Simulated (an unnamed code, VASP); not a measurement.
# MnS2 (2H MnS2 monolayer): VASP beside the unnamed code

One calculation is typed for both programs; each brings its own data sets. How far apart do they land? Of the first pair: The structure shown is the end of the unnamed-code relaxation below.

Main program and level: unnamed code; plane waves, with VASP 6.6.1 beside it; PBE.

### 1. Set-up

The cell holds 3 atoms: 1 Mn and 2 S. Its edges and angles: a = 3.083 Å, b = 3.083 Å, c = 16.160 Å, α = 90.0°, β = 90.0°, γ = 120.0°. As first built, before any earlier steps moved the atoms or strained the cell (in the runner's words): own sheet built from covalent radii; start for a relaxation. Vacuum lies along c.

Structure file:

```cif
data_structure
_symmetry_space_group_name_H-M 'P 1'
_symmetry_Int_Tables_number 1
_cell_length_a 3.0832
_cell_length_b 3.0832
_cell_length_c 16.1600
_cell_angle_alpha 90.000
_cell_angle_beta 90.000
_cell_angle_gamma 120.000
_cell_volume 133.03
loop_
_atom_site_label
_atom_site_type_symbol
_atom_site_fract_x
_atom_site_fract_y
_atom_site_fract_z
_atom_site_occupancy
Mn1 Mn 0.00000 0.00000 0.50000 1
S2 S 0.33333 0.66667 0.58791 1
S3 S 0.33333 0.66667 0.41209 1
```

### 2. The unnamed code: relaxation, PBE

The unnamed code runs on its PAW soft_1 files.

This run makes the geometry at which the two programs are then compared.

input.yaml reads:

```yaml
crystal:
  lattice:
    - [3.0809786497, 0.0, 0.0]
    - [-1.5404893249, 2.6682057792, 0.0]
    - [0.0, 0.0, 16.16]
  atoms:
    - { symbol: Mn, position: [0.0, 0.0, 0.5], spin: 4.0 }
    - { symbol: S, position: [0.3333333333, 0.6666666667, 0.5881029667] }
    - { symbol: S, position: [0.3333333333, 0.6666666667, 0.4118970333] }
magnetization:
  spin_polarized: true
kpoints:
  mp_grid: { grid: [9, 9, 1] }
scf:
  occupations: { method: fermi_dirac, width: 0.05 }
  max_iter: 100
  lower_state_search: "off"
hamiltonian:
  xc: pbe
  pseudopotentials: { kind: paw, paw: { folder: soft_1 } }
relax:
  adjacent_minimum: "off"
  f_tol: 0.01
  max_steps: 60
  cell: { fix: [c, alpha, beta] }
```

Started as:

```
> dft run input.yaml --threads 4 --pin off --max-ram 10240MiB --backend cpu --events-out ev --progress --plain --runs-dir out
```

Numbers of over 12 decimals in the logs are rounded to 6 here.

Output:

```text
Engine: dft, aarch64-unknown-linux-gnu
Pseudopotentials: kind: paw
Pseudopotential: Mn, paw, valence charge 15, recommended cutoff 420 eV (normal), soft_1/Mn.paw
Pseudopotential: S, paw, valence charge 6, recommended cutoff 420 eV (normal), soft_1/S.paw
Functional definition: PBE
  parameter kappa = 0.804
  parameter beta = 0.066725
  exchange = pbe_x(kappa = kappa, mu = beta*pi^2/3)
  correlation = pbe_c(beta = beta)
Crystal: 3 atoms, lattice volume = 132.846 Å³
Basis set: ecut = 420 eV, 2563 PW (Γ), exchange–correlation on 48×48×240 points (8 copies of the dense FFT grid, shifted against one another)
Bands: 20, of which v1, the nominal top of the filled ones, is band 14 counted from 1 (13 counted from 0)
Symmetry: 12 space group operations
Space group: P-6m2 (ITA 187), of the structure as read, at distance tolerance 5.1e-5 Å
Magnetic group: BNS 187.209 (UNI 1439), of the structure as read, at distance tolerance 5.1e-5 Å
k-points: 12 of 81 (time reversal used)
Non-local potential: Mn, projectors of the file, l = 0: 3, l = 1: 2, l = 2: 3, l = 3: 1
Non-local potential: S, projectors of the file, l = 0: 2, l = 1: 2, l = 2: 1
PAW form: soft (Blöchl's): semilocal exchange-correlation on the pseudo side does not see the compensation charge
PAW one-centre angular grid: Mn, 590 points (default); XC on 64 Gauss nodes
PAW one-centre angular grid: S, 110 points (default); XC on 64 Gauss nodes
Initial density: superposition of atomic densities (neutral atoms: chi_scale 0, normalization atom)
Starting moments: Σ|m| = 4 μB on 1 of 3 sites
Initial wavefunctions: pseudopotential atomic-orbital guess
Functional: x = pbe(κ = 0.804, μ = 0.219515), c = pbe(β = 0.066725)
SCF iter   1: F=—  HF=-5703.977182 eV  |F-HF|=—  |Δ(HF+E_count)|=         —  Δρ=4.37e-2 (↑3.00e-2 ↓4.37e-2)  dr2=2.19e0  dr2_m=1.50e0  M=2.157 μB ∫|m|=3.125 μB  β_m=0.30  ethr=3.10e-3  ⟨swp⟩=11.2  Hψ=3643  notcnv=0
preconditioner: auto → LDOS  [metal: Δε(μ)=0.030 eV  Ē_g=9.869 eV  σ=0.050 eV  W_gap=0.15  n_scr=10 (ndim 8)  ℏωp=14.0 eV  f_vac=0.599  D(μ)=2.36/eV (n_scr^D=8)]
spin=Collinear: LDOS preconditioning applied to the charge; magnetization (m = ρ↑ − ρ↓) channel mixes plain (no charge-response kernel on spin).
SCF iter   2: F=—  HF=-5703.761773 eV  |F-HF|=—  |Δ(HF+E_count)|=   2.15e-1  Δρ=3.95e-2 (↑2.80e-2 ↓3.95e-2)  dr2=7.66e-1  dr2_m=1.32e0  M=2.202 μB ∫|m|=3.167 μB  β_m=0.30  ethr=3.10e-3  ⟨swp⟩=2.7  Hψ=826  notcnv=0  defer=39
Mixer restart at iter 2: flushing history
spin-set hold released at iteration 2 (the charge has settled, or the pull on large starting moments outlasts its swing): the magnetisation degrees of freedom join the quasi-Newton model from the next iteration; the mixer history was flushed
SCF iter   3: F=—  HF=-5703.868645 eV  |F-HF|=—  |Δ(HF+E_count)|=   1.07e-1  Δρ=3.10e-2 (↑2.24e-2 ↓3.10e-2)  dr2=3.25e-1  dr2_m=8.33e-1  M=2.143 μB ∫|m|=3.041 μB  β_m=0.65  ethr=2.84e-3  ⟨swp⟩=1.8  Hψ=588  notcnv=0  defer=39
SCF iter   4: F=—  HF=-5704.178854 eV  |F-HF|=—  |Δ(HF+E_count)|=   3.10e-1  Δρ=1.51e-2 (↑1.51e-2 ↓1.35e-2)  dr2=3.24e-2  dr2_m=2.41e-1  M=1.560 μB ∫|m|=2.348 μB  β_m=0.82  ethr=1.20e-3  ⟨swp⟩=3.2  Hψ=802  notcnv=0  defer=39
SCF iter   5: F=—  HF=-5704.300806 eV  |F-HF|=—  |Δ(HF+E_count)|=   1.22e-1  Δρ=8.78e-3 (↑8.27e-3 ↓8.78e-3)  dr2=7.98e-3  dr2_m=8.57e-2  M=1.084 μB ∫|m|=1.727 μB  β_m=0.72  ethr=1.20e-4  ⟨swp⟩=3.5  Hψ=1261  notcnv=0  defer=39
SCF iter   6: F=—  HF=-5704.344274 eV  |F-HF|=—  |Δ(HF+E_count)|=   4.35e-2  Δρ=1.70e-2 (↑5.59e-3 ↓1.70e-2)  dr2=3.50e-1  dr2_m=1.17e-1  M=0.998 μB ∫|m|=1.180 μB  β_m=0.67  ethr=2.95e-5  ⟨swp⟩=3.6  Hψ=1206  notcnv=0  defer=38  recentre
SCF iter   7: F=—  HF=-5704.344717 eV  |F-HF|=—  |Δ(HF+E_count)|=   4.43e-4  Δρ=3.42e-3 (↑3.42e-3 ↓1.03e-3)  dr2=1.76e-2  dr2_m=3.75e-3  M=1.000 μB ∫|m|=1.444 μB  β_m=0.66  ethr=2.95e-5  ⟨swp⟩=3.2  Hψ=1198  notcnv=0  defer=22
SCF iter   8: F=—  HF=-5704.342816 eV  |F-HF|=—  |Δ(HF+E_count)|=   1.90e-3  Δρ=3.85e-3 (↑2.47e-3 ↓3.85e-3)  dr2=6.78e-3  dr2_m=1.07e-2  M=1.000 μB ∫|m|=1.321 μB  β_m=0.51  ethr=2.95e-5  ⟨swp⟩=2.3  Hψ=907  notcnv=0  defer=20
SCF iter   9: F=—  HF=-5704.344542 eV  |F-HF|=—  |Δ(HF+E_count)|=   1.73e-3  Δρ=1.53e-3 (↑1.12e-3 ↓1.53e-3)  dr2=8.32e-4  dr2_m=1.89e-3  M=1.000 μB ∫|m|=1.356 μB  β_m=0.76  ethr=2.51e-5  ⟨swp⟩=1.8  Hψ=553  notcnv=0  defer=19
SCF iter  10: F=—  HF=-5704.344970 eV  |F-HF|=—  |Δ(HF+E_count)|=   4.28e-4  Δρ=4.14e-4 (↑2.94e-4 ↓4.14e-4)  dr2=8.16e-5  dr2_m=1.36e-4  M=1.000 μB ∫|m|=1.373 μB  β_m=0.88  ethr=3.08e-6  ⟨swp⟩=2.2  Hψ=720  notcnv=0  defer=19
SCF iter  11: F=—  HF=-5704.345024 eV  |F-HF|=—  |Δ(HF+E_count)|=   5.35e-5  Δρ=4.62e-5 (↑4.62e-5 ↓1.44e-5)  dr2=4.96e-6  dr2_m=4.04e-7  M=1.000 μB ∫|m|=1.379 μB  β_m=0.88  ethr=3.02e-7  ⟨swp⟩=2.3  Hψ=781  notcnv=0  defer=19
[...]
SCF iter  13: F=-5704.345024 eV  HF=-5704.345024 eV  |F-HF|=2.75e-8  |Δ(HF+E_count)|=   3.10e-7  Δρ=2.42e-6 (↑2.21e-6 ↓2.42e-6)  dr2=3.27e-8  dr2_m=1.55e-9  M=1.000 μB ∫|m|=1.378 μB  ethr=3.70e-10  ⟨swp⟩=5.1  Hψ=1652  notcnv=0
SCF 1 converged in 13 iterations: F = -5704.345024 eV  dr2 = 3.27e-8
  greatest PAW one-centre occupation: 1.000 electrons in one spin orbital (limit 2), on the Mn atom at site 0 (counted from 0), in its partial waves of l = 1
relax step   1: F+E_penalty+E_count = -5704.34502368 eV  Δ(F+E_penalty+E_count) = +0.000e0 eV  max|allowed force component| = 4.224e-2 eV/Å  Δτ_max = 0.0000 Å  P = -0.064 GPa  Ω = 132.846 Å³  fix = [c, alpha, beta]  reactions: c -0.148 GPa  (13 SCF iters, dr2 threshold 1.00e-7 eV, accepted)
[...]
relax step   2: F+E_penalty+E_count = -5704.34508898 eV  Δ(F+E_penalty+E_count) = -6.530e-5 eV  max|allowed force component| = 5.318e-3 eV/Å  Δτ_max = 0.0031 Å  P = -0.025 GPa  Ω = 133.035 Å³  energy of the carried Pulay correction = -5.517e-5 eV  fix = [c, alpha, beta]  reactions: c -0.021 GPa  (5 SCF iters, dr2 threshold 1.12e-7 eV, accepted)
[...]
relax step   3: F+E_penalty+E_count = -5704.34514936 eV  Δ(F+E_penalty+E_count) = -6.038e-5 eV  max|allowed force component| = 5.410e-3 eV/Å  Δτ_max = 0.0000 Å  P = -0.025 GPa  Ω = 133.035 Å³  fix = [c, alpha, beta]  reactions: c -0.018 GPa  stress off target by 2.85e-2 GPa on what of the cell is left free  SCF on the basis re-selected at this cell (its energy is not comparable with the rows above)  (9 SCF iters)
basis re-selected at this cell: Δ(F+E_penalty+E_count) = -6.038e-5 eV, ΔP = -0.000 GPa vs the last step (what re-selecting the basis moved, of the pressure what is left beyond the Pulay correction that the steps carried, after the strain that the cell walked since its last selection, with what the two solves' SCF thresholds leave and, on support functions, any second-order correction that the steps lacked; it is no m [...]
SCF converged after 9 iterations
an eigenvalue changed by more than its tolerance at an iteration that met the thresholds in force, so the SCF went on 2 times, its first undamped step at iteration 8: the last check found none over its tolerance
Magnetization: 1.0003 μB (14.0001 up, 12.9999 down)
Absolute magnetization: 1.3764 μB (∫|ρ↑−ρ↓|, with the PAW one-centre terms)
Spin contamination: 0.0432 ħ² per cell (⟨S²⟩ above its minimum at these occupations)
Per-site moments (μB) at R_I (Å): [(1.120593, 0.939447), (-0.065113, 0.939447), (-0.065113, 0.939447)]
Free energy (F): -5704.345149 eV
Harris-Foulkes:  -5704.345149 eV  (|F-HF|=4.55e-12)
Internal energy: -5704.329027 eV  (E = F + TS)
E sigma→0 (E₀):  -5704.337088 eV
Entropy (-TS):   -0.016123 eV (-5.374 meV/atom)
Fermi energy:    0.278304 eV
--- Per-component energies (eV) ---
  E_band       = -545.328739
  E_kinetic    = 532.322802
  E_local      = -15524.949409  (includes V_loc(G=0)·N_el)
  E_nonlocal   = 523.865206
  E_hartree    = 7298.005781
  E_xc         = -287.760725
  E_vxc        = -306.145494  (∫ρ·V_xc dr)
  E_paw        = -2542.460726  (= ΣΔE_a)
  E_vpaw       = -366.433594  (= ΣTr[D̂ρ^β])
  E_aug_tail   = 0.000100  (compensation charges beyond the density's cutoff)
  E_ewald      = 4296.647943
  E_smearing   = -0.016123  (= −TS)
  E_closure    = -0.000000  (closes the sum)
  Σ components = -5704.345149   (vs F -5704.345149, Δ=0.00e0)
--- Forces (eV/Å), atoms counted from 1 ---
  atom   1  Mn     0.00000000     0.00000000     0.00000000
  atom   2  S      0.00000000    -0.00000000    -0.00541032
  atom   3  S      0.00000000    -0.00000000     0.00541032
  max |Σ_I F_I| component: 1.34e-16 eV/Å
--- Stress (GPa, compression-positive) ---
       -0.028549       0.000000       0.000000
        0.000000      -0.028549       0.000000
        0.000000       0.000000      -0.018407
  P = ⅓ Tr σ = -0.0252 GPa (-0.252 kbar)
--- Relaxed structure (2 steps of the walk, 2 accepted, 1 SCFs on fresh bases) ---
  F+E_penalty+E_count = -5704.34514936 eV   max|allowed force component| = 5.410e-3 eV/Å   (the final SCF, on the basis selected at the relaxed cell)
  cell:  # Å, volume = 133.0347 Å³
    - [3.083163, 2.8888029783659073e-11, 0.0]
    - [-1.541581, 2.670097, 0.0]
    - [0.0, 0.0, 16.16]
  atoms:
    - { symbol: Mn, position: [0.0, -2.878355989888597e-17, 0.500000] }
    - { symbol: S, position: [0.333333, 0.666667, 0.587909] }
    - { symbol: S, position: [0.333333, 0.666667, 0.412091] }
```

Run time: 5.9 s. Hardware: 4 threads of Arm Neoverse V1, shared host; peak memory 0.36 GiB.

[end of part 1 of 2]

[Lines on the potential files, build, host, timing and source positions are cut from VASP's logs without a mark.]

[Logs are printed without paths, hosts, clocks, repeated set-up lines and the standing remarks that a program may print on its own settings, such as how far it seeks lower states.]

[Hosts, paths, dates, database ids (printed as entryN), source tags and the programs' standing remarks are cut or masked in the printed files.]

[VASP runs that did not converge can be left out without a line of their own.]
